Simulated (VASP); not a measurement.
# BaTiO3 (space group Amm2): computed properties

Computed with PBEsol GGA, VASP's PBE PAW potentials (set 64) (plane waves; VASP 6.6.1).

* **space group**: Amm2 (38)
* **cell**: a = 3.9567 Å, b = 5.6835 Å, c = 5.7102 Å, α = β = γ = 90.00°
* **volume per atom**: 12.84 Å³/atom
* **band gap (over mesh and band path)**: 2.11 eV
* **smallest direct gap (over mesh and band path)**: 2.50 eV
* **band-edge character without spin-orbit coupling**: indirect, T to Γ
* **band gap with spin-orbit coupling**: 2.11 eV
* **density**: 6.03 g/cm³

```cif
data_Ba2O6Ti2
_chemical_formula_sum 'Ba2 Ti2 O6'
_space_group_name_H-M_alt 'Amm2'
_space_group_IT_number 38
_space_group_name_Hall 'A 2 -2'
_cell_length_a 3.95674
_cell_length_b 5.68352
_cell_length_c 5.71024
_cell_angle_alpha 90.000
_cell_angle_beta 90.000
_cell_angle_gamma 90.000
loop_
_atom_site_label
_atom_site_type_symbol
_atom_site_symmetry_multiplicity
_atom_site_Wyckoff_symbol
_atom_site_fract_x
_atom_site_fract_y
_atom_site_fract_z
_atom_site_occupancy
Ba1 Ba 2 a 0.00000 0.00000 0.00407 1
Ti1 Ti 2 b 0.50000 0.50000 0.01785 1
O1 O 4 e 0.50000 0.25524 0.23529 1
O2 O 2 a 0.00000 0.00000 0.48739 1
```
(The calculation used a cell of 5 atoms; values per cell refer to that cell.)

Unless said otherwise, spin-orbit coupling is left out, though it shifts the bands of the heavy elements here.

The structure comes from a computed database's BaTiO3 entry (Amm2); how it stands against other phases isn't given here. It was relaxed first. Symmetry was kept, so distortions that lower it aren't found.
